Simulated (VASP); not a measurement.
# AuS (Fm-3m) in VASP: a series of runs

AuS is run at these levels: PBEsol; tasks: single point.

Everything below comes from runs of VASP 6.6.1. Logs are shortened: lines on timing, memory, paths and dates and some standing lists are left out, and cuts for length are marked.

**1. The cell of the first run**

Symmetry: Fm-3m, No. 225, cubic system. Conventional cell: a = 5.107 Å, b = 5.107 Å, c = 5.107 Å, α = 90.00°, β = 90.00°, γ = 90.00°. Within 3.4 Å of Au (site symmetry m-3m) lie 6 S at 2.55 Å. S (site symmetry m-3m) has 6 Au at 2.55 Å within 3.4 Å.

**2. Single point, PBEsol (volume scaled by 0.960)**

Input file INCAR:

```
  PREC = Accurate
  ENCUT = 520
  EDIFF = 1E-7
  ISMEAR = 0
  SIGMA = 0.05
  LREAL = F
  LASPH = T
  NELM = 80
  ALGO = Normal
  ISIF = 2
  LWAVE = F
  LCHARG = F
  GGA = PS
  NBANDS = 16
```

Input file KPOINTS:

```
Automatic mesh
0
Gamma
  10 10 10
```

Input file POSCAR:

```
AuS
1.0
    0.0000000000      2.5536209081      2.5536209081
    2.5536209081      0.0000000000      2.5536209081
    2.5536209081      2.5536209081      0.0000000000
Au S
1 1
Direct
    0.5000000000      0.5000000000      0.5000000000
    0.0000000000      0.0000000000      0.0000000000
```

Potentials or basis: VASP PAW PBE potentials, release 64 (Au, S).

Command:

```
> cat potpaw_PBE.64/Au/POTCAR potpaw_PBE.64/S/POTCAR > POTCAR
> mpirun -np 1 vasp_std > vasp.out
```

OUTCAR:

```text
PREC = Accurate
   ENCUT = 520
   EDIFF = 1E-7
   ISMEAR = 0
   LREAL = F
   LASPH = T
   NELM = 80
   ISIF = 2
   GGA = PS

 ion  position               nearest neighbor table
   1  0.500  0.500  0.500-   2 2.55   2 2.55   2 2.55   2 2.55   2 2.55   2 2.55
   2  0.000  0.000  0.000-   1 2.55   1 2.55   1 2.55   1 2.55   1 2.55   1 2.55

  LATTYP: Found a face centered cubic cell.
 ALAT       =     5.1072418162

  Lattice vectors:

 A1 = (   0.0000000000,   2.5536209081,   2.5536209081)
 A2 = (   2.5536209081,   0.0000000000,   2.5536209081)
 A3 = (   2.5536209081,   2.5536209081,   0.0000000000)

Analysis of symmetry for initial positions (statically):
=====================================================================
 Subroutine PRICEL returns:
 Original cell was already a primitive cell.

 Routine SETGRP: Setting up the symmetry group for a
 face centered cubic supercell.

 Subroutine GETGRP returns: Found 48 space group operations
 (whereof 48 operations were pure point group operations)
 out of a pool of 48 trial point group operations.

The static configuration has the point symmetry O_h .

Analysis of symmetry for dynamics (positions and initial velocities):
=====================================================================
 Subroutine PRICEL returns:
 Original cell was already a primitive cell.

 Routine SETGRP: Setting up the symmetry group for a
 face centered cubic supercell.

 Subroutine GETGRP returns: Found 48 space group operations
 (whereof 48 operations were pure point group operations)
 out of a pool of 48 trial point group operations.

The dynamic configuration has the point symmetry O_h .

 Subroutine INISYM returns: Found 48 space group operations
 (whereof 48 operations are pure point group operations),
 and found     1 'primitive' translations

----------------------------------------------------------------------------------------

                                     Primitive cell

  volume of cell :      33.3042

  direct lattice vectors                    reciprocal lattice vectors
     0.000000000  2.553620908  2.553620908    -0.195800402  0.195800402  0.195800402
     2.553620908  0.000000000  2.553620908     0.195800402 -0.195800402  0.195800402
     2.553620908  2.553620908  0.000000000     0.195800402  0.195800402 -0.195800402

  length of vectors
     3.611365321  3.611365321  3.611365321     0.339136244  0.339136244  0.339136244

  position of ions in fractional coordinates (direct lattice)
     0.500000000  0.500000000  0.500000000
     0.000000000  0.000000000  0.000000000

  ion indices of the primitive-cell ions
   primitive index   ion index
                 1           1
                 2           2

----------------------------------------------------------------------------------------

 KPOINTS: Automatic mesh

Automatic generation of k-mesh.
 Grid dimensions read from file:
 generate k-points for:   10   10   10

 Generating k-lattice:

  Cartesian coordinates                     Fractional coordinates (reciprocal lattice)
    -0.019580040  0.019580040  0.019580040     0.100000000  0.000000000  0.000000000
     0.019580040 -0.019580040  0.019580040     0.000000000  0.100000000  0.000000000
     0.019580040  0.019580040 -0.019580040     0.000000000  0.000000000  0.100000000

  Length of vectors
     0.033913624  0.033913624  0.033913624

  Shift w.r.t. Gamma in fractional coordinates (k-lattice)
     0.000000000  0.000000000  0.000000000

 Subroutine IBZKPT returns following result:
 ===========================================

 Found     47 irreducible k-points:

 Following reciprocal coordinates:
            Coordinates               Weight
  0.000000  0.000000  0.000000      1.000000
  0.100000  0.000000  0.000000      8.000000
  0.200000  0.000000  0.000000      8.000000
  0.300000  0.000000  0.000000      8.000000
  0.400000  0.000000  0.000000      8.000000
  0.500000  0.000000  0.000000      4.000000
[... 16 lines left out ...]
  0.300000  0.300000  0.000000      6.000000
  0.400000  0.300000  0.000000     24.000000
 [... further k-points ...]
   k-points           NKPTS =     47   k-points in BZ     NKDIM =     47   number of bands    NBANDS=     16
   number of dos      NEDOS =    301   number of ions     NIONS =      2
   total plane-waves  NPLWV =  21952
   dimension x,y,z NGX =    28 NGY =   28 NGZ =   28
   dimension x,y,z NGXF=    56 NGYF=   56 NGZF=   56
   ions per type =               1   1
   NGX,Y,Z   is equivalent  to a cutoff of  12.89, 12.89, 12.89 a.u.
   NGXF,Y,Z  is equivalent  to a cutoff of  25.78, 25.78, 25.78 a.u.
 SYSTEM =  unknown system
   PREC   = accura    normal or accurate (medium, high low for compatibility)
   ISTART =      0    job   : 0-new  1-cont  2-samecut
   ICHARG =      2    charge: 1-file 2-atom 10-const
   ISPIN  =      1    spin polarized calculation?
   LNONCOLLINEAR =      F non collinear calculations
   LSORBIT =      F    spin-orbit coupling
   LASPH  =      T    aspherical Exc in radial PAW
   ENCUT  =  520.0 eV  38.22 Ry    6.18 a.u.   6.71  6.71  6.71*2*pi/ulx,y,z
   NELM   =     80;   NELMIN=  2; NELMDL= -5     # of ELM steps
   EDIFF  = 0.1E-06   stopping-criterion for ELM
   LREAL  =      F    real-space projection
   EDIFFG = 0.1E-05   stopping-criterion for IOM
   NSW    =      0    number of steps for IOM
   IBRION =     -1    ionic relax: 0-MD 1-quasi-New 2-CG
   NFREE  =      0    steps in history (QN), initial steepest desc. (CG)
   ISIF   =      2    stress and relaxation
   ISYM   =      2    0-nonsym 1-usesym 2-fastsym
   POTIM  = 0.5000    time-step for ionic-motion
   TEBEG  =    0.0;   TEEND  =   0.0 temperature during run
   PSTRESS=    0.0 pullay stress
   NELECT =      17.0000    total number of electrons
   NUPDOWN=      -1.0000    fix difference up-down
   EMIN   =  10.00;   EMAX   =-10.00  energy-range for DOS
   EFERMI =   0.00;   METHOD = LEGACY
   ISMEAR =     0;   SIGMA  =   0.05  broadening in eV -4-tet -1-fermi 0-gaus
   EFERMI_NEDOS =   21; number of points for ismear=-14 and -15
   IALGO  =     38    algorithm
   IMIX   =      4    mixing-type and parameters
     AMIX     =   0.40;   BMIX     =  1.00
     AMIX_MAG =   1.60;   BMIX_MAG =  1.00
  volume/ion in A,a.u.               =      16.65       112.37
  Fermi-wavevector in a.u.,A,eV,Ry     =   1.308352  2.472427 23.290260  1.711786
  Thomas-Fermi vector in A             =   2.439025
   LORBIT       =      0    0 simple, 1 ext, 2 COOP (PROOUT), +10 PAW based schemes
   GGA     = PS    functional components
   LHFCALC =     F    Hartree Fock is set to
   AEXX    =    0.0000 exact exchange contribution
   IVDW    =     0    specifies the selected vdW correction
   LEPSILON=     F    determine dielectric tensor
   LRPA    =     F    only Hartree local field effects (RPA)
 non-spin polarized calculation
 Gauss-broadening in eV      SIGMA  =   0.05
  energy-cutoff  :      520.00
  volume of cell :       33.30
 maximum number of plane-waves:       934
   NGX = 13   NGY = 13   NGZ = 13

 number of electron      16.9999998 magnetization

 Free energy of the ion-electron system (eV)
  ---------------------------------------------------
  ext. energy  EPLUGINS =         0.00000000
  ---------------------------------------------------
  free energy    TOTEN  =        -8.04688809 eV

  energy without entropy =       -8.04470525  energy(sigma->0) =       -8.04579667

 E-fermi :   8.4417     XC(G=0): -11.8950

 val. band max:        8.4144094189   @ k =   0.4000   0.4000   0.0000
 cond. band min:       8.4510484413   @ k =  -0.3000   0.3000   0.1000
 fundamental gap:      0.0366390225
 Fermi energy:         8.4416527330

 k-point     1 :       0.0000    0.0000    0.0000
  band No.  band energies     occupation
      1      -6.8379      2.00000
      2       3.7029      2.00000
      3       3.7029      2.00000
      4       3.7033      2.00000
      5       3.7033      2.00000
      6       3.7033      2.00000
[... 8 lines left out ...]
     15      22.3997      0.00000
     16      22.3997      0.00000

 k-point     2 :       0.1000    0.0000    0.0000
  band No.  band energies     occupation
      1      -6.7086      2.00000
      2       3.4019      2.00000
      3       3.4019      2.00000
      4       3.5056      2.00000
      5       3.7826      2.00000
      6       3.7826      2.00000
[... 8 lines left out ...]
     15      21.0938      0.00000
     16      21.0938      0.00000

 k-point     3 :       0.2000    0.0000    0.0000
  band No.  band energies     occupation
      1      -6.3395      2.00000
      2       2.7276      2.00000
      3       2.8353      2.00000
      4       2.8353      2.00000
      5       3.9996      2.00000
      6       3.9996      2.00000
[... 8 lines left out ...]
     15      20.5412      0.00000
     16      20.5412      0.00000

 k-point     4 :       0.3000    0.0000    0.0000
  band No.  band energies     occupation
      1      -5.7980      2.00000
      2       1.5383      2.00000
      3       2.3308      2.00000
      4       2.3308      2.00000
      5       4.2892      2.00000
      6       4.2892      2.00000
[... 8 lines left out ...]
     15      20.6401      0.00000
     16      20.8271      0.00000
[... 324 lines left out ...]
 k-point    22 :      -0.2000    0.2000    0.0000
  band No.  band energies     occupation
      1      -5.6869      2.00000
      2       1.3749      2.00000
      3       2.1723      2.00000
      4       2.7950      2.00000
      5       4.1671      2.00000
      6       4.5020      2.00000
[... 8 lines left out ...]
     15      22.3924      0.00000
     16      23.7002      0.00000

 k-point    23 :       0.3000    0.3000    0.0000
  band No.  band energies     occupation
      1      -5.7295      2.00000
      2       1.4127      2.00000
      3       3.1684      2.00000
      4       3.8564      2.00000
      5       3.8564      2.00000
      6       3.9963      2.00000
[... 8 lines left out ...]
     15      24.0019      0.00000
     16      25.9154      0.00000

 k-point    24 :       0.4000    0.3000    0.0000
  band No.  band energies     occupation
      1      -5.4788      2.00000
      2       1.4594      2.00000
      3       2.9049      2.00000
      4       3.3921      2.00000
      5       4.0151      2.00000
      6       4.5253      2.00000
[... 8 lines left out ...]
     15      23.8078      0.00000
     16      25.1033      0.00000

 [... further k-points ...]
[... 5 lines left out ...]
  --------------------------------------------------------------------------------------
  -------------------------------------------------------------------------------------
  Total        1.1349196      1.1349196      1.1349196     -0.0000000      0.0000000      0.0000000
  in kB       54.5979595     54.5979595     54.5979595     -0.0000000      0.0000000      0.0000000
  external PRESSURE =      54.5979595 kB  Pullay stress =       0.0000000 kB

 VOLUME and BASIS-vectors are now :
 -----------------------------------------------------------------------------
  energy-cutoff  :      520.00
  volume of cell :       33.30
      direct lattice vectors                 reciprocal lattice vectors
     0.000000000  2.553620908  2.553620908    -0.195800402  0.195800402  0.195800402
     2.553620908  0.000000000  2.553620908     0.195800402 -0.195800402  0.195800402
     2.553620908  2.553620908  0.000000000     0.195800402  0.195800402 -0.195800402

 POSITION                                       TOTAL-FORCE (eV/Angst)
 -----------------------------------------------------------------------------------
      2.55362      2.55362      2.55362        -0.000000      0.000000      0.000000
      0.00000      0.00000      0.00000         0.000000     -0.000000     -0.000000
 -----------------------------------------------------------------------------------
    total drift:                                0.000000      0.000000      0.000000

  FREE ENERGIE OF THE ION-ELECTRON SYSTEM (eV)
  ---------------------------------------------------
  free  energy   TOTEN  =        -8.0468880921 eV

  energy  without entropy=       -8.0447052465  energy(sigma->0) =       -8.04579667
```

Wall time 33 s (1 thread of AMD EPYC 7R13 (Zen 3), shared host); peak memory 0.14 GiB.

What came out:

| Property | Result |
| --- | --- |
| Free energy | -8.0469 eV |
| Pressure | 5.5 GPa |

Caveat: the cell differs from its parent crystal (volume scaled by 0.960); the PAW data sets were made with another functional, which shifts forces and pressure a little; spin-orbit coupling is left out, which moves the levels of the heavy elements.

**3. Single point, PBEsol**

This run uses another cell than the first one, of 17.30 Å³/atom, 1.039 times its volume.

Input file INCAR:

```
ALGO = Normal
EDIFF = 1E-6
ENCUT = 520
GGA = PS
ISIF = 2
ISMEAR = 0
LASPH = T
LCHARG = T
LELF = T
LREAL = F
LVHAR = T
LWAVE = F
NBANDS = 16
NELM = 100
PREC = Accurate
SIGMA = 0.05
```

Input file KPOINTS:

```
k-points
0
Gamma
  10 10 10
```

Input file POSCAR:

```
AuS
1.0
    0.0000000000      2.5863960901      2.5863960901
    2.5863960901      0.0000000000      2.5863960901
    2.5863960901      2.5863960901      0.0000000000
Au S
1 1
Direct
    0.5000000000      0.5000000000      0.5000000000
    0.0000000000      0.0000000000      0.0000000000
```

Potentials or basis: VASP PAW PBE potentials, release 64 (Au, S).

Command:

```
> cat potpaw_PBE.64/Au/POTCAR potpaw_PBE.64/S/POTCAR > POTCAR
> mpirun -np 1 vasp_std > vasp.out
```

Wall time 26 s (1 thread of AMD EPYC 7R13 (Zen 3), shared host); peak memory 0.14 GiB.

Results (log left out):

| Property | Result |
| --- | --- |
| Free energy | -8.0697 eV |
| Pressure | 0.2 GPa |

Levels at points of the mesh, in eV from the Fermi level:
| k point | band 5 | band 6 | band 7 | band 8 | band 9 | band 10 | band 11 | band 12 | band 13 | band 14 |
| --- | --- | --- | --- | --- | --- | --- | --- | --- | --- | --- |
| (0.00, 0.00, 0.00) | -4.50 | -4.50 | -1.84 | -1.84 | -1.84 | 0.91 | 10.50 | 10.73 | 10.73 | 10.73 |
| (0.50, 0.00, 0.00) | -3.63 | -3.63 | -3.00 | 1.60 | 1.60 | 3.15 | 5.99 | 5.99 | 7.61 | 12.55 |
| (0.50, 0.50, 0.00) | -3.37 | -3.37 | -3.36 | -3.36 | -2.57 | -0.49 | 7.85 | 10.48 | 12.85 | 12.85 |

Caveat: the PAW data sets were made with another functional, which shifts forces and pressure a little; spin-orbit coupling is left out, which moves the levels of the heavy elements.

**4. Single point, PBEsol**

This run uses another cell than the first one, of 17.35 Å³/atom, 1.042 times its volume.

Input file INCAR:

```
SYSTEM = AuS
PREC = Accurate
ENCUT = 520
EDIFF = 1E-6
ISMEAR = 0
SIGMA = 0.05
LREAL = .False.
LASPH = .True.
NELM = 80
ALGO = Normal
ISIF = 2
LWAVE = .False.
LCHARG = .False.
GGA = PS
NBANDS = 16
```

Input file KPOINTS:

```
regular mesh
0
Gamma
  10 10 10
  0 0 0
```

Input file POSCAR:

```
AuS
1.0
    0.0000000000      2.5886063639      2.5886063639
    2.5886063639      0.0000000000      2.5886063639
    2.5886063639      2.5886063639      0.0000000000
Au S
1 1
Direct
    0.5000000000      0.5000000000      0.5000000000
    0.0000000000      0.0000000000      0.0000000000
```

Command:

```
> cat potpaw_PBE.64/Au/POTCAR potpaw_PBE.64/S/POTCAR > POTCAR
> mpirun -np 1 vasp_std > vasp.out
```

Run time: 27 s. Hardware: 1 thread of AMD EPYC 7R13 (Zen 3), shared host; peak memory 0.14 GiB.

It converged, with:

* Free energy: -8.0698 eV
* Pressure: -0.2 GPa

Levels at points of the mesh, in eV from the Fermi level:
| k point | band 5 | band 6 | band 7 | band 8 | band 9 | band 10 | band 11 | band 12 | band 13 | band 14 |
| --- | --- | --- | --- | --- | --- | --- | --- | --- | --- | --- |
| (0.00, 0.00, 0.00) | -4.48 | -4.48 | -1.84 | -1.84 | -1.84 | 0.90 | 10.51 | 10.72 | 10.72 | 10.72 |
| (0.50, 0.00, 0.00) | -3.62 | -3.62 | -2.99 | 1.60 | 1.60 | 3.16 | 5.99 | 5.99 | 7.59 | 12.55 |
| (0.50, 0.50, 0.00) | -3.36 | -3.36 | -3.35 | -3.35 | -2.56 | -0.49 | 7.84 | 10.46 | 12.83 | 12.83 |

Caveat: the PAW data sets were made with another functional, which shifts forces and pressure a little; spin-orbit coupling is left out, which moves the levels of the heavy elements.

**5. Single point, PBEsol (volume scaled by 0.980)**

Input file INCAR:

```
SYSTEM = AuS
  PREC = Accurate
  ENCUT = 520
  EDIFF = 1E-6
  ISMEAR = 0
  SIGMA = 0.05
  LREAL = .False.
  LASPH = .True.
  NELM = 80
  ALGO = Normal
  ISIF = 2
  LWAVE = .False.
  LCHARG = .False.
  GGA = PS
  NBANDS = 16
```

Input file KPOINTS:

```
Automatic mesh
0
Gamma
  10 10 10
  0 0 0
```

Input file POSCAR:

```
AuS
1.0
    0.0000000000      2.5712326433      2.5712326433
    2.5712326433      0.0000000000      2.5712326433
    2.5712326433      2.5712326433      0.0000000000
Au S
1 1
Direct
    0.5000000000      0.5000000000      0.5000000000
    0.0000000000      0.0000000000      0.0000000000
```

Command:

```
> cat potpaw_PBE.64/Au/POTCAR potpaw_PBE.64/S/POTCAR > POTCAR
> mpirun -np 1 vasp_std > vasp.out
```

Wall time 27 s (1 thread of AMD EPYC 7R13 (Zen 3), shared host); peak memory 0.14 GiB.

The run converged. Its results:

```yaml
Free_energy: -8.0644 eV
Pressure: 2.5 GPa
```

Levels at points of the mesh, in eV from the Fermi level:
| k point | band 5 | band 6 | band 7 | band 8 | band 9 | band 10 | band 11 | band 12 | band 13 | band 14 |
| --- | --- | --- | --- | --- | --- | --- | --- | --- | --- | --- |
| (0.00, 0.00, 0.00) | -4.61 | -4.61 | -1.89 | -1.89 | -1.89 | 1.01 | 10.45 | 10.76 | 10.76 | 10.76 |
| (0.50, 0.00, 0.00) | -3.70 | -3.70 | -3.06 | 1.66 | 1.66 | 3.11 | 5.95 | 5.95 | 7.79 | 12.55 |
| (0.50, 0.50, 0.00) | -3.46 | -3.46 | -3.42 | -3.42 | -2.59 | -0.49 | 7.87 | 10.58 | 12.99 | 12.99 |

Caveat: the cell differs from its parent crystal (volume scaled by 0.980); the PAW data sets were made with another functional, which shifts forces and pressure a little; spin-orbit coupling is left out, which moves the levels of the heavy elements.

**6. The runs side by side**

```tsv
cell	gap on the mesh (eV)	pressure (GPa)
a = 3.611 Å, angles 60.0°, 2 atoms	none	5.5
a = 3.658 Å, angles 60.0°, 2 atoms	none	0.2
a = 3.661 Å, angles 60.0°, 2 atoms	none	-0.2
a = 3.636 Å, angles 60.0°, 2 atoms	none	2.5
```

Alike in all rows: task single point; level PBEsol; potentials or basis VASP PAW PBE potentials, release 64 (Au, S); no spin polarisation; k mesh 10 × 10 × 10; cutoff (eV) 520; smearing gaussian 0.05 eV.

Caveats: the PAW data sets were made with another functional, which shifts forces and pressure a little; spin-orbit coupling is left out, which moves the levels of the heavy elements.

Absolute energies hang on the potentials; compare differences alone.
